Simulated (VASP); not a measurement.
Method: PBE GGA, VASP's PBE PAW potentials (set 64) (plane waves; VASP).

VASP ran on this input.

**INCAR**
```
SYSTEM  =  Ir
PREC  =  Accurate; ENCUT  =  400; LREAL  =  .FALSE.
LASPH  =  .TRUE.
EDIFF  =  1E-8; NELM  =  100; ALGO  =  Normal
LMAXMIX  =  6
ISMEAR  =  1; SIGMA  =  0.1
GGA  =  PE
IBRION  =  1; NSW  =  30; ISIF  =  2
EDIFFG  =  -0.001
LWAVE  =  .FALSE.; LCHARG  =  .FALSE.
```

### KPOINTS
```
Regular mesh
0
Gamma
14 14 14
0 0 0
```

POSCAR:
```
Ir
1
    0.0000000000     1.9489354865     1.9489354865
    1.9489354865     0.0000000000     1.9489354865
    1.9489354865     1.9489354865     0.0000000000
Ir
1
Direct
  0.0000000000   0.0000000000   0.0000000000
```

POTCAR, in this order: Ir (PBE.64 set). Program: vasp_std.

Output of the run:

File OUTCAR:
```
 ion  position               nearest neighbor table
   1  0.000  0.000  0.000-
  LATTYP: Found a face centered cubic cell.
 ALAT       =     3.8978709730
 Subroutine PRICEL returns:
 Original cell was already a primitive cell.
 Subroutine GETGRP returns: Found 48 space group operations
The static configuration has the point symmetry O_h .
The dynamic configuration has the point symmetry O_h .
 Subroutine INISYM returns: Found 48 space group operations
 Subroutine IBZKPT returns following result:
 Found    104 irreducible k-points:

 Following reciprocal coordinates:
            Coordinates               Weight
  0.000000  0.000000  0.000000      1.000000
  0.071429  0.000000  0.000000      8.000000
  0.142857  0.000000  0.000000      8.000000
  0.214286  0.000000  0.000000      8.000000
  0.285714  0.000000  0.000000      8.000000
  0.357143  0.000000  0.000000      8.000000
  0.428571  0.000000  0.000000      8.000000
  0.500000  0.000000  0.000000      4.000000
  0.071429  0.071429  0.000000      6.000000
  0.142857  0.071429  0.000000     24.000000
  0.214286  0.071429  0.000000     24.000000
  0.285714  0.071429  0.000000     24.000000
  0.357143  0.071429  0.000000     24.000000
  0.428571  0.071429  0.000000     24.000000
  0.500000  0.071429  0.000000     24.000000
 -0.428571  0.071429  0.000000     24.000000
 -0.357143  0.071429  0.000000     24.000000
 -0.285714  0.071429  0.000000     24.000000
 -0.214286  0.071429  0.000000     24.000000
 -0.142857  0.071429  0.000000     24.000000
 -0.071429  0.071429  0.000000     12.000000
  0.142857  0.142857  0.000000      6.000000
  0.214286  0.142857  0.000000     24.000000
  0.285714  0.142857  0.000000     24.000000
  0.357143  0.142857  0.000000     24.000000
  0.428571  0.142857  0.000000     24.000000
  0.500000  0.142857  0.000000     24.000000
 -0.428571  0.142857  0.000000     24.000000
 -0.357143  0.142857  0.000000     24.000000
 -0.285714  0.142857  0.000000     24.000000
 -0.214286  0.142857  0.000000     24.000000
 -0.142857  0.142857  0.000000     12.000000
  0.214286  0.214286  0.000000      6.000000
  0.285714  0.214286  0.000000     24.000000
  0.357143  0.214286  0.000000     24.000000
  0.428571  0.214286  0.000000     24.000000
  0.500000  0.214286  0.000000     24.000000
 -0.428571  0.214286  0.000000     24.000000
 -0.357143  0.214286  0.000000     24.000000
 -0.285714  0.214286  0.000000     24.000000
   k-points           NKPTS =    104   k-points in BZ     NKDIM =    104   number of bands    NBANDS=      8
   number of dos      NEDOS =    301   number of ions     NIONS =      1
   total plane-waves  NPLWV =   5832
   dimension x,y,z NGX =    18 NGY =   18 NGZ =   18
   dimension x,y,z NGXF=    36 NGYF=   36 NGZF=   36
   ions per type =               1
   PREC   = accura    normal or accurate (medium, high low for compatibility)
   ISTART =      0    job   : 0-new  1-cont  2-samecut
   ICHARG =      2    charge: 1-file 2-atom 10-const
   ISPIN  =      1    spin polarized calculation?
   LNONCOLLINEAR =      F non collinear calculations
   LSORBIT =      F    spin-orbit coupling
   INIWAV =      1    electr: 0-lowe 1-rand  2-diag
   ENCUT  =  400.0 eV  29.40 Ry    5.42 a.u.   4.49  4.49  4.49*2*pi/ulx,y,z
   NELM   =    100;   NELMIN=  2; NELMDL= -5     # of ELM steps
   EDIFF  = 0.1E-07   stopping-criterion for ELM
   LREAL  =      F    real-space projection
   NLSPLINE    = F    spline interpolate recip. space projectors
   LMAXMIX     =    6 max onsite mixed and CHGCAR
   VOSKOWN=      0    Vosko Wilk Nusair interpolation
...
```

**OSZICAR**
```
       N       E                     dE             d eps       ncg     rms          rms(c)
DAV:   1     0.325127953135E+02    0.32513E+02   -0.37695E+03  1792   0.805E+02
DAV:   2    -0.891798070032E+01   -0.41431E+02   -0.39632E+02  1688   0.184E+02
DAV:   3    -0.941140288688E+01   -0.49342E+00   -0.49149E+00  2384   0.264E+01
DAV:   4    -0.941472197789E+01   -0.33191E-02   -0.33190E-02  2192   0.167E+00
DAV:   5    -0.941474272398E+01   -0.20746E-04   -0.20747E-04  2392   0.775E-02    0.134E+01
DAV:   6    -0.892103998525E+01    0.49370E+00   -0.11131E+00  1904   0.144E+01    0.538E+00
DAV:   7    -0.883963232917E+01    0.81408E-01   -0.30976E-01  2120   0.708E+00    0.161E+00
DAV:   8    -0.883517311264E+01    0.44592E-02   -0.18009E-03  1864   0.645E-01    0.823E-01
DAV:   9    -0.883350386805E+01    0.16692E-02   -0.12179E-03  2112   0.563E-01    0.134E-02
DAV:  10    -0.883350998816E+01   -0.61201E-05   -0.49655E-06  2288   0.242E-02    0.766E-03
DAV:  11    -0.883351077463E+01   -0.78647E-06   -0.31975E-07  2232   0.577E-03    0.119E-03
DAV:  12    -0.883351066149E+01    0.11314E-06   -0.81587E-09  1760   0.131E-03    0.135E-04
DAV:  13    -0.883351064598E+01    0.15511E-07   -0.27184E-10  1000   0.173E-04    0.422E-05
DAV:  14    -0.883351064322E+01    0.27588E-08   -0.36265E-11   880   0.624E-05
   1 F= -.88335106E+01 E0= -.88329748E+01  d E =-.883351E+01
```

**OUTCAR**
```
------------------------ aborting loop because EDIFF is reached ----------------------------------------
  FORCE on cell =-STRESS in cart. coord.  units (eV):
  Direction    XX          YY          ZZ          XY          YZ          ZX
  --------------------------------------------------------------------------------------
  Total       -0.5811548     -0.5811548     -0.5811548     -0.0000000     -0.0000000      0.0000000
  in kB      -62.8897728    -62.8897728    -62.8897728     -0.0000000     -0.0000000      0.0000000
  external PRESSURE =     -62.8897728 kB  Pullay stress =       0.0000000 kB
  volume of cell :       14.81
      direct lattice vectors                 reciprocal lattice vectors
     0.000000000  1.948935486  1.948935486    -0.256550308  0.256550308  0.256550308
     1.948935486  0.000000000  1.948935486     0.256550308 -0.256550308  0.256550308
     1.948935486  1.948935486  0.000000000     0.256550308  0.256550308 -0.256550308
 POSITION                                       TOTAL-FORCE (eV/Angst)
 -----------------------------------------------------------------------------------
      0.00000      0.00000      0.00000        -0.000000      0.000000     -0.000000
 -----------------------------------------------------------------------------------
    total drift:                                0.000000     -0.000000      0.000000
  FREE ENERGIE OF THE ION-ELECTRON SYSTEM (eV)
  ---------------------------------------------------
  free  energy   TOTEN  =        -8.8335106432 eV

  energy  without entropy=       -8.8319032217  energy(sigma->0) =       -8.83297484

 reached required accuracy - stopping structural energy minimisation
```
(Selected blocks of OUTCAR.)

The compound is Ir in the fcc structure. This cell is one point of a volume scan, at 1.02 of the reference volume. The start is the result of an earlier pass.
